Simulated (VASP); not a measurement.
# TiBO3 (Pm-3m) in VASP: notebook, part 2 of 2

VASP 6.6.1. Earlier steps stand in the parts before.

### Step 3. Relaxation of cell and atoms, PBEsol

This run uses another cell than the first one, of 9.18 Å³/atom, 0.827 times its volume.

INCAR reads:

```
SYSTEM = TiBO3
ALGO = Normal ; EDIFF = 1E-6
EDIFFG = -0.04 ; ENCUT = 600
GGA = PS ; IBRION = 2
ISIF = 3 ; ISMEAR = 0
LASPH = .TRUE. ; LCHARG = .FALSE.
LREAL = .FALSE. ; LWAVE = .FALSE.
NELM = 80 ; NSW = 90
PREC = Accurate ; SIGMA = 0.1
```

KPOINTS reads:

```
k-points
0
G
  6 6 6
  0 0 0
```

POSCAR reads:

```
TiBO3
1.0
    3.5806562513      0.0000000000      0.0000000000
    0.0000000000      3.5806562513      0.0000000000
    0.0000000000      0.0000000000      3.5806562513
Ti B O
1 1 3
Direct
    0.5000000000      0.5000000000      0.5000000000
    0.0000000000      0.0000000000      0.0000000000
    0.0000000000      0.5000000000      0.5000000000
    0.5000000000      0.0000000000      0.5000000000
    0.5000000000      0.5000000000      0.0000000000
```

Potentials or basis: VASP PAW PBE potentials, release 64 (Ti_sv, B, O).

Run with:

```sh
cat potpaw_PBE.64/Ti_sv/POTCAR potpaw_PBE.64/B/POTCAR potpaw_PBE.64/O/POTCAR > POTCAR
mpirun -np 1 vasp_std > vasp.out
```

OUTCAR:

```text
SYSTEM = TiBO3
   EDIFF = 1E-6
   EDIFFG = -0.04
   ENCUT = 600
   GGA = PS
   IBRION = 2
   ISIF = 3
   ISMEAR = 0
   LASPH = .TRUE.
   LREAL = .FALSE.
   NELM = 80
   NSW = 90
   PREC = Accurate

 ion  position               nearest neighbor table
   1  0.500  0.500  0.500-   3 1.79   4 1.79   5 1.79   5 1.79   4 1.79   3 1.79
   2  0.000  0.000  0.000-
   3  0.000  0.500  0.500-   1 1.79   1 1.79
   4  0.500  0.000  0.500-   1 1.79   1 1.79
   5  0.500  0.500  0.000-   1 1.79   1 1.79

  LATTYP: Found a simple cubic cell.
 ALAT       =     3.5806562513

  Lattice vectors:

 A1 = (   3.5806562513,   0.0000000000,   0.0000000000)
 A2 = (   0.0000000000,   3.5806562513,   0.0000000000)
 A3 = (   0.0000000000,   0.0000000000,   3.5806562513)

Analysis of symmetry for initial positions (statically):
=====================================================================
 Subroutine PRICEL returns:
 Original cell was already a primitive cell.

 Routine SETGRP: Setting up the symmetry group for a
 simple cubic supercell.

 Subroutine GETGRP returns: Found 48 space group operations
[... 9 lines left out ...]

 Routine SETGRP: Setting up the symmetry group for a
 simple cubic supercell.

 Subroutine GETGRP returns: Found 48 space group operations
[... 11 lines left out ...]
                                     Primitive cell

  volume of cell :      45.9079

  direct lattice vectors                    reciprocal lattice vectors
     3.580656251  0.000000000  0.000000000     0.279278414  0.000000000  0.000000000
     0.000000000  3.580656251  0.000000000     0.000000000  0.279278414  0.000000000
     0.000000000  0.000000000  3.580656251     0.000000000  0.000000000  0.279278414

  length of vectors
     3.580656251  3.580656251  3.580656251     0.279278414  0.279278414  0.279278414

  position of ions in fractional coordinates (direct lattice)
     0.500000000  0.500000000  0.500000000
     0.000000000  0.000000000  0.000000000
     0.000000000  0.500000000  0.500000000
     0.500000000  0.000000000  0.500000000
[... 99 lines left out ...]
  Thomas-Fermi vector in A             =   2.582234
   LORBIT       =      0    0 simple, 1 ext, 2 COOP (PROOUT), +10 PAW based schemes
   GGA     = PS    functional components
   LHFCALC =     F    Hartree Fock is set to
   AEXX    =    0.0000 exact exchange contribution
   IVDW    =     0    specifies the selected vdW correction
   LEPSILON=     F    determine dielectric tensor
   LRPA    =     F    only Hartree local field effects (RPA)
 conjugate gradient relaxation of ions
 non-spin polarized calculation
 Gauss-broadening in eV      SIGMA  =   0.10
  energy-cutoff  :      600.00
  volume of cell :       45.91
 maximum number of plane-waves:      1568
 NGX is ok and might be reduce to    30
   NGX = 15   NGY = 15   NGZ = 15

--------------------------------------- Ionic step        1  -------------------------------------------

 number of electron      33.0000016 magnetization

 Free energy of the ion-electron system (eV)
  ---------------------------------------------------
  ext. energy  EPLUGINS =         0.00000000
  ---------------------------------------------------
  free energy    TOTEN  =       -33.88799040 eV

  energy without entropy =      -33.86456838  energy(sigma->0) =      -33.87627939

------------------------ aborting loop because EDIFF is reached ----------------------------------------

  FORCE on cell =-STRESS in cart. coord.  units (eV):
  Direction    XX          YY          ZZ          XY          YZ          ZX
  --------------------------------------------------------------------------------------
  -------------------------------------------------------------------------------------
  Total       13.6329857     13.6329857     13.6329857     -0.0000000     -0.0000000      0.0000000
  in kB      475.7882037    475.7882037    475.7882037     -0.0000000     -0.0000000      0.0000000
  external PRESSURE =     475.7882037 kB  Pullay stress =       0.0000000 kB
[... 26 lines left out ...]
--------------------------------------- Ionic step        2  -------------------------------------------

 number of electron      32.9999981 magnetization

 E-fermi :   1.0160     XC(G=0): -10.1439

 val. band max:        0.9991765058   @ k =   0.3333   0.3333   0.1667
 cond. band min:       1.0781252505   @ k =   0.3333   0.3333   0.3333
 fundamental gap:      0.0789487447
 Fermi energy:         1.0159759132

 k-point     1 :       0.0000    0.0000    0.0000
  band No.  band energies     occupation
      1     -55.3594      2.00000
      2     -31.6377      2.00000
      3     -31.6377      2.00000
      4     -31.6377      2.00000
      5     -15.7125      2.00000
      6     -14.8333      2.00000
[... 526 lines left out ...]
--------------------------------------- Ionic step        4  -------------------------------------------

 number of electron      33.0000028 magnetization

 Free energy of the ion-electron system (eV)
  ---------------------------------------------------
  ext. energy  EPLUGINS =         0.00000000
  ---------------------------------------------------
  free energy    TOTEN  =       -35.11416974 eV

  energy without entropy =      -35.08731259  energy(sigma->0) =      -35.10074117

 E-fermi :   2.5003     XC(G=0): -11.0024

 val. band max:        2.4303864940   @ k =   0.5000   0.1667   0.1667
 cond. band min:       2.5133864320   @ k =   0.3333   0.1667   0.0000
 fundamental gap:      0.0829999380
 Fermi energy:         2.5002955400

 k-point     1 :       0.0000    0.0000    0.0000
  band No.  band energies     occupation
      1     -53.1642      2.00000
      2     -29.5538      2.00000
      3     -29.5538      2.00000
      4     -29.5538      2.00000
      5     -14.9436      2.00000
      6     -13.7974      2.00000
[... 481 lines left out ...]
  FREE ENERGIE OF THE ION-ELECTRON SYSTEM (eV)
  ---------------------------------------------------
  free  energy   TOTEN  =       -35.1141697388 eV

  energy  without entropy=      -35.0873125935  energy(sigma->0) =      -35.10074117

 reached required accuracy - stopping structural energy minimisation
```

OSZICAR:

```text
N       E                     dE             d eps       ncg     rms          rms(c)
DAV:   1     0.413281737008E+03    0.41328E+03   -0.19283E+04   800   0.205E+03
[... 51 lines left out ...]
DAV:   2    -0.351145691633E+02    0.29126E-02   -0.13143E-02   984   0.121E+00    0.179E-01
DAV:   3    -0.351141666263E+02    0.40254E-03   -0.20032E-03  1104   0.382E-01    0.700E-02
DAV:   4    -0.351141171211E+02    0.49505E-04   -0.71446E-04  1124   0.179E-01    0.168E-02
DAV:   5    -0.351141389435E+02   -0.21822E-04   -0.11091E-04  1072   0.752E-02    0.228E-02
DAV:   6    -0.351141482576E+02   -0.93141E-05   -0.12835E-05  1068   0.209E-02    0.196E-02
DAV:   7    -0.351141704389E+02   -0.22181E-04   -0.50660E-05  1104   0.429E-02    0.720E-03
DAV:   8    -0.351141697388E+02    0.70007E-06   -0.54298E-06   824   0.162E-02
   4 F= -.35114170E+02 E0= -.35100741E+02  d E =-.122618E+01
```

Wall time 2.9 min (1 thread of Intel Xeon 8259CL, shared host); peak memory 0.18 GiB.

Results:

```
Free energy                            : -35.1142 eV
Relaxed volume                         : 11.13 Å³/atom
Relaxed cell                           : a = 3.818 Å, b = 3.818 Å, c = 3.818 Å, α = 90.00°, β = 90.00°, γ = 90.00°
Space group after relaxing (to 0.05 Å) : Pm-3m (No. 221)
Energy gained by relaxing              : 245.2 meV/atom
Ionic steps                            : 4
Pressure after relaxing                : 0.0 GPa
```

Step by step:
```tsv
step	energy change (eV)	largest force (eV/Å)	pressure (GPa)	volume (Å³)
1	0.0000	0.0000	47.58	45.91
2	-0.4122	0.0000	-20.78	66.51
3	-1.2258	0.0000	-0.62	55.87
4	-1.2262	0.0000	-0.01	55.66
```

Final structure:
```cif
data_structure
_symmetry_space_group_name_H-M 'P 1'
_symmetry_Int_Tables_number 1
_cell_length_a 3.8180
_cell_length_b 3.8180
_cell_length_c 3.8180
_cell_angle_alpha 90.000
_cell_angle_beta 90.000
_cell_angle_gamma 90.000
_cell_volume 55.66
loop_
_atom_site_label
_atom_site_type_symbol
_atom_site_fract_x
_atom_site_fract_y
_atom_site_fract_z
_atom_site_occupancy
Ti1 Ti 0.50000 0.50000 0.50000 1
B1 B 0.00000 0.00000 0.00000 1
O1 O 0.00000 0.50000 0.50000 1
O2 O 0.50000 0.00000 0.50000 1
O3 O 0.50000 0.50000 0.00000 1
```

Caveat: the volume moved by over 15 % at a fixed basis, so the end points are rough; the PAW data sets were made with another functional, which shifts forces and pressure a little; an odd number of electrons without spin polarisation forces a metal; a magnetic or distorted state may lie lower; semilocal functionals often make such compounds metallic where correlation or magnetic order opens a gap, which also shifts bond lengths.
